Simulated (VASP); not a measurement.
An input for the unnamed code (written as the equivalent of a VASP run, and not itself run):

Unnamed-code input:
```yaml
crystal:
  lattice:
    - [3.9690500, 0.0000000, 0.0000000]
    - [0.0000000, 3.9690500, 0.0000000]
    - [0.0000000, 0.0000000, 3.9690500]
  atoms:
    - { symbol: Ti, position: [0.5000000, 0.5000000, 0.5000000] }
    - { symbol: Pb, position: [0.0000000, 0.0000000, 0.0000000] }
    - { symbol: O, position: [0.5000000, 0.0000000, 0.5000000] }
    - { symbol: O, position: [0.0000000, 0.5000000, 0.5000000] }
    - { symbol: O, position: [0.5000000, 0.5000000, 0.0000000] }
kpoints:
  mp_grid: { grid: [5, 5, 5] }
hamiltonian:
  xc: pbe
  pseudopotentials: { kind: paw }
scf:
  occupations: { method: gaussian, width: 0.05 }
  max_iter: 100
relax:
  max_steps: 60
  f_tol: 0.02
  cell: {}
output: { forces: true, stress: true, eigenvalues: true }
```

Translate this input to VASP (INCAR, KPOINTS, POSCAR, choice of POTCAR).

This is not unique; one that fits is 
### KPOINTS
```
kpoints
0
G
  5 5 5
0 0 0
```

### INCAR
```
SYSTEM=TiPbO3
PREC=Accurate; ENCUT=500; LREAL=F
LASPH=T
EDIFF=1E-6; NELM=100; ALGO=Normal
LMAXMIX=4
ISMEAR=0; SIGMA=0.05
GGA=PE
IBRION=2; NSW=60; ISIF=3
EDIFFG=-0.02
LWAVE=F; LCHARG=F
```

POSCAR:
```
TiPbO3
1
    3.9690500000     0.0000000000     0.0000000000
    0.0000000000     3.9690500000     0.0000000000
    0.0000000000     0.0000000000     3.9690500000
Ti Pb O
1 1 3
Direct
  0.5000000000   0.5000000000   0.5000000000
  0.0000000000   0.0000000000   0.0000000000
  0.5000000000   0.0000000000   0.5000000000
  0.0000000000   0.5000000000   0.5000000000
  0.5000000000   0.5000000000   0.0000000000
```

POTCAR, in this order: Ti_sv Pb_d O (PBE.64 set). Program: vasp_std.

The two are equivalent in intent, not identical: each code has its own PAW files, so the cut-off isn't converted (ENCUT is set for VASP's; basis.ecutwfc is left out, and the unnamed code then takes the one that its files recommend); the unnamed code stops its SCF on the density residual and VASP on the energy change (EDIFF).

The structure comes from a computed database's TiPbO3 entry (Pm-3m); how it stands against other phases isn't given here. The cell was not relaxed at this level. The start is the result of an earlier pass.
